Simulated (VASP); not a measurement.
All values below come from modified Becke-Johnson potential (mBJ), VASP's PBE PAW potentials (set 64) (plane waves; VASP).

The input files of a VASP run:

**KPOINTS**
```
Automatic mesh
0
G
  2 2 2
0 0 0
```

**POSCAR**
```
Sn10Ge6
1
   -0.0326099326     6.3345654963     6.3369180697
    6.3043081370     0.0000000000     6.3043081370
    6.3369180697     6.3345654963    -0.0326099326
Sn Ge
10 6
Direct
  0.9976517798   0.0046285274   0.9976517798
  0.1361892412   0.1138107588   0.1361892412
  0.1359740273   0.1145573816   0.6149308167
  0.9976517798   0.5000679130   0.9976517798
  0.1270901524   0.6229098476   0.1270901524
  0.9841492196   0.5040898540   0.5076710724
  0.1359740273   0.6345377744   0.6149308167
  0.6149308167   0.1145573816   0.1359740273
  0.5076710724   0.5040898540   0.9841492196
  0.6149308167   0.6345377744   0.1359740273
  0.9852318108   0.0049750716   0.5048180461
  0.5048180461   0.0049750716   0.9852318108
  0.5080447949   0.9915545564   0.5080447949
  0.6260608526   0.1239391474   0.6260608526
  0.5080447949   0.4923558539   0.5080447949
  0.6155867676   0.6344132324   0.6155867676
```

### INCAR
```
PREC = Accurate
EDIFF = 1E-6
LCHARG = F
LMIXTAU = T
SYSTEM = Sn10Ge6
LASPH = T
NELM = 200   ! most electronic steps
ENCUT = 400
LREAL = Auto   ! projection in real space or not
ISMEAR = 0   ! Gaussian
ALGO = Normal   ! blocked Davidson
ISIF = 0
SIGMA = 0.05   ! width (eV)
METAGGA = MBJ
LMAXMIX = 4
LWAVE = F
```

POTCAR, in this order: Sn_d Ge_d (PBE.64 set). Program: vasp_std. Read from the step before: WAVECAR.

The run wrote:

### OUTCAR
```
 ion  position               nearest neighbor table
   1  0.998  0.005  0.998-   5 2.78   3 2.81   8 2.81   2 2.82
   2  0.136  0.114  0.136-  11 2.72  12 2.72   4 2.82   1 2.82
   3  0.136  0.115  0.615-  11 2.71  13 2.74   1 2.81   6 2.85
   4  0.998  0.500  0.998-   5 2.78   7 2.81  10 2.81   2 2.82
   5  0.127  0.623  0.127-   1 2.78   4 2.78   6 2.80   9 2.80
   6  0.984  0.504  0.508-  16 2.71   5 2.80   3 2.85   7 2.85
   7  0.136  0.635  0.615-  11 2.71  15 2.74   4 2.81   6 2.85
   8  0.615  0.115  0.136-  12 2.71  13 2.74   1 2.81   9 2.85
   9  0.508  0.504  0.984-  16 2.71   5 2.80   8 2.85  10 2.85
  10  0.615  0.635  0.136-  12 2.71  15 2.74   4 2.81   9 2.85
  11  0.985  0.005  0.505-  14 2.64   3 2.71   7 2.71   2 2.72
  12  0.505  0.005  0.985-  14 2.64   8 2.71  10 2.71   2 2.72
  13  0.508  0.992  0.508-  16 2.61  14 2.69   3 2.74   8 2.74
  14  0.626  0.124  0.626-  11 2.64  12 2.64  13 2.69  15 2.69
  15  0.508  0.492  0.508-  16 2.61  14 2.69   7 2.74  10 2.74
  16  0.616  0.634  0.616-  15 2.61  13 2.61   6 2.71   9 2.71
  LATTYP: Found a body centered orthorhombic cell.
 ALAT       =     8.9156380687
 B/A-ratio  =     1.0103452851
 C/A-ratio  =     1.4210010428
 Subroutine PRICEL returns:
 Original cell was already a primitive cell.
 Subroutine GETGRP returns: Found  4 space group operations
The static configuration has the point symmetry C_1h.
 The point group associated with its full space group is C_2v.
The dynamic configuration has the point symmetry C_1h.
 Subroutine INISYM returns: Found  4 space group operations
 Subroutine IBZKPT returns following result:
 Found      5 irreducible k-points:

 Following reciprocal coordinates:
            Coordinates               Weight
  0.000000  0.000000  0.000000      1.000000
  0.500000  0.000000  0.000000      2.000000
  0.000000  0.500000 -0.000000      2.000000
  0.500000  0.500000 -0.000000      2.000000
  0.500000  0.000000  0.500000      1.000000
   k-points           NKPTS =      5   k-points in BZ     NKDIM =      5   number of bands    NBANDS=    134
   number of dos      NEDOS =    301   number of ions     NIONS =     16
...
```

OSZICAR:
```
       N       E                     dE             d eps       ncg     rms          rms(c)
DAV:   1     0.359670227931E+04    0.35967E+04   -0.15194E+01  1554   0.170E+01    0.344E+00
DAV:   2     0.359601042478E+04   -0.69185E+00   -0.87807E+00  1388   0.108E+01    0.377E+00
DAV:   3     0.359695708456E+04    0.94666E+00   -0.85562E-01  1610   0.298E+00    0.336E+00
DAV:   4     0.360058994641E+04    0.36329E+01   -0.36613E+00  1458   0.728E+00    0.147E+00
DAV:   5     0.360197252881E+04    0.13826E+01   -0.11249E+00  1442   0.366E+00    0.875E-01
DAV:   6     0.360242216393E+04    0.44964E+00   -0.19970E-01  1450   0.103E+00    0.481E-01
DAV:   7     0.360246627358E+04    0.44110E-01   -0.41765E-02  1392   0.696E-01    0.371E-01
DAV:   8     0.360284296577E+04    0.37669E+00   -0.19675E-02  1572   0.629E-01    0.191E-01
DAV:   9     0.360280311460E+04   -0.39851E-01   -0.80192E-03  1524   0.407E-01    0.112E-01
DAV:  10     0.360288074104E+04    0.77626E-01   -0.19981E-03  1452   0.155E-01    0.725E-02
DAV:  11     0.360289950754E+04    0.18767E-01   -0.63694E-04  1564   0.111E-01    0.579E-02
DAV:  12     0.360292786731E+04    0.28360E-01   -0.41692E-04  1434   0.962E-02    0.400E-02
DAV:  13     0.360291970550E+04   -0.81618E-02   -0.29503E-04  1462   0.690E-02    0.183E-02
DAV:  14     0.360291695548E+04   -0.27500E-02   -0.82200E-05  1540   0.412E-02    0.110E-02
DAV:  15     0.360291192168E+04   -0.50338E-02   -0.13285E-05  1540   0.181E-02    0.759E-03
DAV:  16     0.360290842661E+04   -0.34951E-02   -0.71450E-06  1066   0.145E-02    0.445E-03
DAV:  17     0.360290418690E+04   -0.42397E-02   -0.45268E-06  1050   0.854E-03    0.229E-03
DAV:  18     0.360290360919E+04   -0.57771E-03   -0.22509E-06  1012   0.897E-03    0.194E-03
DAV:  19     0.360290215375E+04   -0.14554E-02   -0.60540E-07   774   0.432E-03    0.125E-03
DAV:  20     0.360290093279E+04   -0.12210E-02   -0.73282E-07   854   0.345E-03    0.651E-04
DAV:  21     0.360290023129E+04   -0.70150E-03   -0.31777E-07   724   0.317E-03    0.585E-04
DAV:  22     0.360289993556E+04   -0.29573E-03   -0.11767E-07   724   0.171E-03    0.453E-04
DAV:  23     0.360289978594E+04   -0.14962E-03   -0.47883E-08   724   0.140E-03    0.340E-04
DAV:  24     0.360289949129E+04   -0.29464E-03   -0.23663E-08   724   0.966E-04    0.177E-04
DAV:  25     0.360289925438E+04   -0.23692E-03   -0.18281E-08   724   0.815E-04    0.725E-05
DAV:  26     0.360289923961E+04   -0.14767E-04   -0.11484E-08   724   0.727E-04    0.667E-05
DAV:  27     0.360289924881E+04    0.91959E-05   -0.70945E-09   724   0.522E-04    0.363E-05
DAV:  28     0.360289921986E+04   -0.28949E-04   -0.55089E-09   724   0.379E-04    0.338E-05
DAV:  29     0.360289922059E+04    0.73627E-06   -0.30538E-09   724   0.271E-04
   1 F= 0.36028992E+04 E0= 0.36029030E+04  d E =-.756589E-02
```

**OUTCAR**
```
------------------------ aborting loop because EDIFF is reached ----------------------------------------
  volume of cell :      508.73
      direct lattice vectors                 reciprocal lattice vectors
    -0.032609933  6.334565496  6.336918070    -0.078498752  0.078932012  0.078498752
     6.304308137  0.000000000  6.304308137     0.079310844 -0.078932012  0.079310844
     6.336918070  6.334565496 -0.032609933     0.078498752  0.078932012 -0.078498752
 POSITION                                       TOTAL-FORCE (eV/Angst)
 -----------------------------------------------------------------------------------
      6.31868     12.63938      6.31868        -0.071210      0.131459     -0.071210
      1.57608      1.72540      1.57608        -0.000000     -0.512299     -0.000000
      4.61454      4.75666      1.56381         0.142933     -0.250285      0.112196
      9.44209     12.63938      9.44209         0.071210      0.131459      0.071210
      4.72823      1.61012      4.72823        -0.000000     -0.190877     -0.000000
      6.36291      9.45003      9.39786        -0.049405      0.340206      0.049405
      7.89265      4.75666      4.84193        -0.112196     -0.250285     -0.142933
      1.56381      4.75666      4.61454         0.112196     -0.250285      0.142933
      9.39786      9.45003      6.36291         0.049405      0.340206     -0.049405
      4.84193      4.75666      7.89265        -0.142933     -0.250285     -0.112196
      3.19823      9.43882      6.25824        -0.015263      0.662250      0.015263
      6.25824      9.43882      3.19823         0.015263      0.662250     -0.015263
      9.45394      6.43649      9.45394        -0.146436      0.313559     -0.146436
      4.72823      7.93165      4.72823        -0.000000     -0.863692     -0.000000
      6.30683      6.43649      6.30683         0.146436      0.313559      0.146436
      7.88039      7.79895      7.88039        -0.000000     -0.326938     -0.000000
 -----------------------------------------------------------------------------------
    total drift:                                0.000196      0.140518      0.000198
  FREE ENERGIE OF THE ION-ELECTRON SYSTEM (eV)
  ---------------------------------------------------
  free  energy   TOTEN  =      3602.8992205942 eV

  energy  without entropy=     3602.9067864793  energy(sigma->0) =     3602.90300354

     CMBJ =    1.0000

     CMBJA=   -0.0120

     CMBJB=    1.0230

     CMBJE=    0.5000

    CMBJ =    1.2030
```
(Selected blocks of OUTCAR.)

OUTCAR:
```
 val. band max:        4.8264120599   @ k =   0.5000   0.0000   0.0000

 cond. band min:       4.8920830741   @ k =   0.0000   0.0000   0.0000


 Fermi energy:         4.8648199513

 k-point     1 :       0.0000    0.0000    0.0000
  band No.  band energies     occupation
      1     -20.3542      2.00000
      2     -20.3519      2.00000
      3     -20.3504      2.00000
      4     -20.3086      2.00000
      5     -20.3082      2.00000
      6     -20.2180      2.00000
      7     -20.2062      2.00000
      8     -20.1587      2.00000
      9     -20.1558      2.00000
     10     -20.1545      2.00000
     11     -20.1448      2.00000
     12     -20.1398      2.00000
     13     -20.1387      2.00000
     14     -20.1371      2.00000
     15     -20.1361      2.00000
     16     -20.1322      2.00000
     17     -20.1284      2.00000
     18     -20.1278      2.00000
     19     -20.1225      2.00000
     20     -20.1121      2.00000
     21     -20.1107      2.00000
     22     -20.1068      2.00000
     23     -20.1021      2.00000
     24     -20.1020      2.00000
     25     -20.1014      2.00000
     26     -20.0982      2.00000
     27     -20.0924      2.00000
     28     -20.0808      2.00000
     29     -20.0719      2.00000
     30     -20.0619      2.00000
     31     -17.2446      2.00000
     32     -17.2222      2.00000
     33     -17.2102      2.00000
     34     -17.2078      2.00000
     35     -17.2045      2.00000
     36     -17.1767      2.00000
     37     -17.1677      2.00000
     38     -17.1615      2.00000
     39     -17.1460      2.00000
     40     -17.1307      2.00000
     41     -17.1013      2.00000
     42     -17.0949      2.00000
     43     -17.0758      2.00000
     44     -17.0700      2.00000
     45     -17.0666      2.00000
     46     -17.0577      2.00000
     47     -17.0517      2.00000
     48     -17.0390      2.00000
     49     -17.0307      2.00000
     50     -17.0297      2.00000
     51     -17.0252      2.00000
...
```

mBJ is a potential without an energy functional, so only the levels count. Unless said otherwise, spin-orbit coupling is left out, though it shifts the bands of the heavy elements here.

The cell's shape comes from a PBE relaxation.
